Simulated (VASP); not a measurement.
Here is the system:

```yaml
crystal:
  lattice:
    - [-1.75153, 2.36980, 2.59514]
    - [1.75153, -2.36980, 2.59514]
    - [1.75153, 2.36980, -2.59514]
  atoms:
    - { symbol: Li, position: [0.73907, 0.23907, 0.50000] }
    - { symbol: Li, position: [0.26093, 0.76093, 0.50000] }
    - { symbol: C, position: [0.86813, 0.00000, 0.86813] }
    - { symbol: C, position: [0.13187, 0.00000, 0.13187] }
```

Level of theory: LDA (Ceperley-Alder, Perdew-Zunger), VASP's LDA PAW potentials (set 64) (plane waves; VASP). Settings: 650 eV cut-off, 7×7×7 Γ-centred mesh, Gaussian smearing of 0.050 eV, potentials Li_sv C.

**Question.** Give the elastic stiffness tensor with the ions relaxed (GPa, in the frame of the cell).

**Answer.** 
```
      xx    yy    zz    yz    xz    xy
--  ----  ----  ----  ----  ----  ----
xx  87.9   8.9  18.8   0.0   0.0   0.0
yy   8.9   186  15.6   0.0   0.0   0.0
zz  18.8  15.6  95.2   0.0   0.0   0.0
yz   0.0   0.0   0.0  25.8   0.0   0.0
xz   0.0   0.0   0.0   0.0  28.8   0.0
xy   0.0   0.0   0.0   0.0   0.0  18.2
```

**Question.** What does the run give for the Hill bulk modulus, Hill shear modulus, Young's modulus, Poisson's ratio?

**Answer.** 
```
Quantity               Value
------------------  --------
Hill bulk modulus   48.6 GPa
Hill shear modulus  32.8 GPa
Young's modulus     80.3 GPa
Poisson's ratio        0.225
```

The structure comes from a computed database's LiC entry (Immm); how it stands against other phases isn't given here. It was relaxed first, which changed the volume by -6 %.
